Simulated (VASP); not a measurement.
# Fe2PO5 (P1) in VASP: single point with PBE

Aim: the single point of Fe2PO5 with PBE.

Program: VASP 6.6.1. These are calculated values, not measurements. Logs are shortened: lines on timing, memory, paths and dates and some standing lists are left out, and cuts for length are marked.

## 1. The cell of the first run

The typed cell holds 16 atoms: a = 5.488 Å, b = 5.561 Å, c = 7.537 Å, α = 67.54°, β = 66.63°, γ = 89.09°.

## 2. Single point, PBE

File INCAR:

```
SYSTEM = Fe2PO5
  ALGO = Normal
  EDIFF = 1E-6
  ENCUT = 600
  GGA = PE
  GGA_COMPAT = .False.
  ISIF = 2
  ISMEAR = -1
  LASPH = .True.
  LCHARG = .True.
  LELF = .True.
  LREAL = .False.
  LVHAR = .True.
  LWAVE = .False.
  NBANDS = 65
  NELM = 120
  PREC = Accurate
  SIGMA = 0.1
```

File KPOINTS:

```
Automatic mesh
0
Gamma
  4 4 3
  0.5 0.5 0.5
```

File POSCAR:

```
Fe2PO5
1.0
    0.0437460000      5.4871310000     -0.0869060000
    5.5607480000      0.0437460000     -0.0238180000
    2.8300490000      2.8668800000     -6.3705890000
Fe P O
4 2 10
Direct
    0.5037760000      0.5059480000      0.9982130000
    0.5095940000      0.9891350000      0.4980490000
    0.0013370000      0.5000330000      0.0005810000
    0.5052130000      0.4968780000      0.5019300000
    0.8700950000      0.1288880000      0.7555590000
    0.1220220000      0.8736530000      0.2514650000
    0.3060790000      0.8086440000      0.3875600000
    0.8188060000      0.8137700000      0.8803150000
    0.8101820000      0.8173660000      0.3825580000
    0.8064480000      0.3005600000      0.8874350000
    0.6923740000      0.1880580000      0.6145240000
    0.1891300000      0.6985410000      0.1185770000
    0.1832420000      0.1813060000      0.6178200000
    0.1978610000      0.1923760000      0.1107840000
    0.6234410000      0.3764490000      0.2472260000
    0.3767460000      0.6298090000      0.7465040000
```

Potentials or basis: VASP PAW PBE potentials, release 64 (Fe, P, O).

Started as:

```
> cat potpaw_PBE.64/Fe/POTCAR potpaw_PBE.64/P/POTCAR potpaw_PBE.64/O/POTCAR > POTCAR
> mpirun -np 1 vasp_std > vasp.out
```

OUTCAR:

```text
SYSTEM = Fe2PO5
   EDIFF = 1E-6
   ENCUT = 600
   GGA = PE
   ISIF = 2
   ISMEAR = -1
   LASPH = .True.
   LREAL = .False.
   NELM = 120
   PREC = Accurate

 ion  position               nearest neighbor table
   1  0.504  0.506  0.998-  10 2.08  12 2.10  15 2.10  14 2.10   8 2.10  16 2.14   3 2.74   3 2.75

   2  0.510  0.989  0.498-   9 1.96  16 2.03   7 2.09  11 2.12  13 2.14  15 2.14   4 2.73   4 2.83

   3  0.001  0.500  0.001-  15 2.06  16 2.07   8 2.08  14 2.08  12 2.14  10 2.14   1 2.74   1 2.75

   4  0.505  0.497  0.502-  11 2.06  16 2.11   9 2.11   7 2.12  15 2.13  13 2.16   2 2.73   2 2.83

   5  0.870  0.129  0.756-  10 1.57  13 1.58   8 1.61  11 1.65
   6  0.122  0.874  0.251-   9 1.56  12 1.59  14 1.64   7 1.65
   7  0.306  0.809  0.388-   6 1.65   2 2.09   4 2.12
   8  0.819  0.814  0.880-   5 1.61   3 2.08   1 2.10
   9  0.810  0.817  0.383-   6 1.56   2 1.96   4 2.11
  10  0.806  0.301  0.887-   5 1.57   1 2.08   3 2.14
  11  0.692  0.188  0.615-   5 1.65   4 2.06   2 2.12
  12  0.189  0.699  0.119-   6 1.59   1 2.10   3 2.14
  13  0.183  0.181  0.618-   5 1.58   2 2.14   4 2.16
  14  0.198  0.192  0.111-   6 1.64   3 2.08   1 2.10
  15  0.623  0.376  0.247-   3 2.06   1 2.10   4 2.13   2 2.14
  16  0.377  0.630  0.747-   2 2.03   3 2.07   4 2.11   1 2.14

  LATTYP: Found a triclinic cell.
 ALAT       =     5.4879935292
 B/A-ratio  =     1.4122821959
 C/A-ratio  =     1.3734367847
 COS(alpha) =     0.0067452437
 COS(beta)  =     0.3966707367
 COS(gamma) =     0.6966627599

  Lattice vectors:

 A1 = (  -0.0437460000,  -5.4871310000,   0.0869060000)
 A2 = (   5.5170020000,  -5.4433850000,   0.0630880000)
 A3 = (  -2.8300490000,  -2.8668800000,   6.3705890000)

Analysis of symmetry for initial positions (statically):
=====================================================================
 Subroutine PRICEL returns:
 Original cell was already a primitive cell.

 Routine SETGRP: Setting up the symmetry group for a
 triclinic supercell.

 Subroutine GETGRP returns: Found  1 space group operations
 (whereof  1 operations were pure point group operations)
 out of a pool of  2 trial point group operations.

The static configuration has the point symmetry C_1 .

Analysis of symmetry for dynamics (positions and initial velocities):
=====================================================================
 Subroutine PRICEL returns:
 Original cell was already a primitive cell.

[... 137 lines left out ...]
   NSW    =      0    number of steps for IOM
   IBRION =     -1    ionic relax: 0-MD 1-quasi-New 2-CG
   NFREE  =      0    steps in history (QN), initial steepest desc. (CG)
   ISIF   =      2    stress and relaxation
   ISYM   =      2    0-nonsym 1-usesym 2-fastsym
   POTIM  = 0.5000    time-step for ionic-motion
   TEBEG  =    0.0;   TEEND  =   0.0 temperature during run
   PSTRESS=    0.0 pullay stress
   NELECT =     102.0000    total number of electrons
   NUPDOWN=      -1.0000    fix difference up-down
   EMIN   =  10.00;   EMAX   =-10.00  energy-range for DOS
   EFERMI =   0.00;   METHOD = LEGACY
   ISMEAR =    -1;   SIGMA  =   0.10  broadening in eV -4-tet -1-fermi 0-gaus
   EFERMI_NEDOS =   21; number of points for ismear=-14 and -15
   IALGO  =     38    algorithm
   IMIX   =      4    mixing-type and parameters
     AMIX     =   0.40;   BMIX     =  1.00
     AMIX_MAG =   1.60;   BMIX_MAG =  1.00
  volume/ion in A,a.u.               =      12.04        81.25
  Fermi-wavevector in a.u.,A,eV,Ry     =   1.324446  2.502840 23.866752  1.754157
  Thomas-Fermi vector in A             =   2.453980
   LORBIT       =      0    0 simple, 1 ext, 2 COOP (PROOUT), +10 PAW based schemes
   GGA     = PE    functional components
   LHFCALC =     F    Hartree Fock is set to
   AEXX    =    0.0000 exact exchange contribution
   IVDW    =     0    specifies the selected vdW correction
   LEPSILON=     F    determine dielectric tensor
   LRPA    =     F    only Hartree local field effects (RPA)
 non-spin polarized calculation
  energy-cutoff  :      600.00
  volume of cell :      192.63
 maximum number of plane-waves:      6449
 NGX is ok and might be reduce to    48
   NGX = 21   NGY = 23   NGZ = 31

 number of electron     102.0000009 magnetization

 Free energy of the ion-electron system (eV)
  ---------------------------------------------------
  ext. energy  EPLUGINS =         0.00000000
  ---------------------------------------------------
  free energy    TOTEN  =      -114.19835934 eV

  energy without entropy =     -113.70417071  energy(sigma->0) =     -113.95126503

 E-fermi :   3.0998     XC(G=0): -10.1960

 val. band max:        3.0860536703   @ k =  -0.1250   0.1250   0.5000
 cond. band min:       3.1070213547   @ k =   0.3750   0.1250   0.5000
 fundamental gap:      0.0209676844
 Fermi energy:         3.0997765716

 k-point     1 :       0.1250    0.1250    0.1667
  band No.  band energies     occupation
      1     -19.0176      2.00000
      2     -18.8000      2.00000
      3     -17.0241      2.00000
      4     -16.9205      2.00000
      5     -16.6276      2.00000
      6     -16.4648      2.00000
[... 1573 lines left out ...]
     62       8.3498      0.00000
     63       8.9757      0.00000
 [bands above 63 left out]

------------------------ aborting loop because EDIFF is reached ----------------------------------------

  FORCE on cell =-STRESS in cart. coord.  units (eV):
  Direction    XX          YY          ZZ          XY          YZ          ZX
  --------------------------------------------------------------------------------------
  -------------------------------------------------------------------------------------
  Total      -31.4162422    -29.8258749    -23.4861956     -1.1421828      5.2670043     -0.0873074
  in kB     -261.3020241   -248.0742743   -195.3445102     -9.5000116     43.8078773     -0.7261719
  external PRESSURE =    -234.9069362 kB  Pullay stress =       0.0000000 kB

 VOLUME and BASIS-vectors are now :
 -----------------------------------------------------------------------------
  energy-cutoff  :      600.00
  volume of cell :      192.63
      direct lattice vectors                 reciprocal lattice vectors
     0.043746000  5.487131000 -0.086906000    -0.001092277  0.183553896  0.082117336
     5.560748000  0.043746000 -0.023818000     0.180175765 -0.000169962  0.079964189
     2.830049000  2.866880000 -6.370589000    -0.000658730 -0.002503361 -0.158390547

 POSITION                                       TOTAL-FORCE (eV/Angst)
 -----------------------------------------------------------------------------------
      5.66048      5.64817     -6.41504        -0.071122     -0.008605     -0.228186
      6.93213      4.26733     -3.24071         0.843156     -0.833807     -0.391946
      2.78226      0.03088     -0.01573         0.146689      0.033374     -0.028671
      4.20560      4.23288     -3.25333        -0.197630     -0.563531      0.044724
      2.89305      6.94606     -4.89204        -1.555440     -0.267961      1.052025
      5.57516      1.42869     -1.63339         1.019041      1.977001      0.549028
[... 8 lines left out ...]
      2.82027      4.14614     -1.63812        -0.020656      0.405775      0.011430
      5.63133      4.23494     -4.80341        -0.159527      0.195031     -0.097310
 -----------------------------------------------------------------------------------
    total drift:                                0.001117     -0.000088      0.000897

  FREE ENERGIE OF THE ION-ELECTRON SYSTEM (eV)
  ---------------------------------------------------
  free  energy   TOTEN  =      -114.1983593422 eV

  energy  without entropy=     -113.7041707124  energy(sigma->0) =     -113.95126503
```

OSZICAR:

```text
N       E                     dE             d eps       ncg     rms          rms(c)
DAV:   1     0.139373050092E+04    0.13937E+04   -0.50362E+04  3120   0.186E+03
DAV:   2     0.123205383563E+03   -0.12705E+04   -0.11717E+04  3322   0.489E+02
DAV:   3    -0.119372477220E+03   -0.24258E+03   -0.22983E+03  3951   0.236E+02
[... 14 lines left out ...]
DAV:  18    -0.114198367156E+03    0.15357E-03   -0.10291E-03  4704   0.248E-01    0.214E-01
DAV:  19    -0.114198341486E+03    0.25671E-04   -0.39205E-04  4696   0.156E-01    0.959E-02
DAV:  20    -0.114198355790E+03   -0.14305E-04   -0.55087E-05  3704   0.516E-02    0.718E-02
DAV:  21    -0.114198360186E+03   -0.43958E-05   -0.28099E-05  4704   0.379E-02    0.297E-02
DAV:  22    -0.114198359342E+03    0.84408E-06   -0.27986E-06  2640   0.177E-02
   1 F= -.11419836E+03 E0= -.11395127E+03  d E =-.494189E+00
```

Wall time 27 min (1 thread of Intel Xeon 8259CL, shared host); peak memory 0.54 GiB.

Results:

| Quantity | Value |
| --- | --- |
| Free energy | -114.1984 eV |
| Pressure | -23.5 GPa |
| Largest force | 2.291 eV/Å |
| Band gap on the k mesh | zero (bands 51 and 52 overlap by 0.09 eV) |

Forces in eV/Å, atoms in the order of the input:
```
Fe  -0.071 -0.009 -0.228
Fe   0.843 -0.834 -0.392
Fe   0.147  0.033 -0.029
Fe  -0.198 -0.564  0.045
P   -1.555 -0.268  1.052
P    1.019  1.977  0.549
O   -0.370 -1.339  0.951
O    0.293 -0.876 -0.174
O   -0.652 -0.033 -0.086
O    0.009 -0.307  0.241
O    0.457  1.111 -0.961
O    0.335  0.174 -0.339
O    0.795  0.394  0.181
O   -0.870 -0.061 -0.723
O   -0.021  0.406  0.011
O   -0.160  0.195 -0.097
```

Caveat: the stress differs along the axes, from -26 to -20 GPa; the run has no spin polarisation; semilocal functionals often make such compounds metallic where correlation or magnetic order opens a gap, which also shifts bond lengths; forces of over 1 eV/Å act on the atoms, so gaps and moduli don't describe the material at rest.

The gap in the log of VASP goes by the Fermi energy; the results here count the filled bands.